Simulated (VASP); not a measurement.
OSZICAR of a VASP run on PtTe₂:

File OSZICAR:
```
       N       E                     dE             d eps       ncg     rms          rms(c)
DAV:   1    -0.134737836642E+02   -0.13474E+02   -0.80386E-03   605   0.161E+00    0.965E-03
DAV:   2    -0.134737788268E+02    0.48374E-05   -0.12886E-06   608   0.137E-02    0.430E-03
DAV:   3    -0.134737832900E+02   -0.44632E-05   -0.39142E-07   558   0.924E-03    0.243E-03
DAV:   4    -0.134737860840E+02   -0.27941E-05   -0.29074E-07   502   0.807E-03    0.542E-04
DAV:   5    -0.134737861503E+02   -0.66241E-07   -0.30833E-08   516   0.245E-03
   1 F= -.14515940E+02 E0= -.14516075E+02  d E =0.405382E-03
```

**Question.** Which electronic solver shows in the log?

**Answer.** It is blocked Davidson (ALGO = Normal, or the opening steps of other solvers). The INCAR had ALGO = Normal.

**Question.** Can the final energy be trusted as converged?

**Answer.** The calculation finished and met its thresholds. It stopped with EDIFF = 1E-6, NELM = 100 (PBE GGA with D3 dispersion (Becke-Johnson damping), plane waves, VASP's PBE PAW potentials (set 64)).

The cell is a sheet with vacuum, built from PtTe2 (1T layered).
